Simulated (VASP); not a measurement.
Computed with PW91 GGA, VASP's PBE PAW potentials (set 64) (plane waves; VASP). For the first row: Settings: 520 eV cut-off, 9×9×9 Γ-centred mesh, Gaussian smearing of 0.050 eV, potentials B As.

| system | energy (eV/atom) |
|---|---|
| BAs (zinc blende) | -5.7124 |
| B atom | -0.4023 |
| As atom | -1.5985 |

Atoms are spin-polarised in a large box without symmetry, with the spin fixed by Hund's rule, and may not be in the lowest state of each functional; no zero-point energy is added.

Problem. What is the cohesive energy per atom of BAs?

Solution. The references average (1×(-0.4023) + 1×(-1.5985))/2 = -1.0004 eV, so the cohesive energy is -1.0004 − (-5.7124) = 4.712 eV/atom.
